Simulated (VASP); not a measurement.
VSi (relaxed from the rock salt structure, space group Fm-3m): computed properties

The numbers are results of r2SCAN meta-GGA, VASP's PBE PAW potentials (set 64) (plane waves; VASP), not measurements.

```
Item                                                                  Result
----------------------------------  ----------------------------------------
space group                                                      Fm-3m (225)
cell                                 a = b = c = 4.865 Å, α = β = γ = 90.00°
volume per atom                                               14.39 Å^3/atom
band gap (over mesh and band path)  none (metal, semimetal or under 0.01 eV)
density                                                           4.56 g/cm³
```

```
CELL_PARAMETERS angstrom
      0.00000     2.43230     2.43230
      2.43230     0.00000     2.43230
      2.43230     2.43230     0.00000
ATOMIC_POSITIONS crystal
  V  0.00000 0.00000 0.00000
  Si 0.50000 0.50000 0.50000
```

The structure was generated: VSi was put into the rock salt type (Fm-3m), which need not be its known phase. It was relaxed first, which changed the volume by -38 %. Symmetry was kept, so distortions that lower it aren't found. No magnetic moments were set, so a magnetic state of lower energy isn't ruled out.
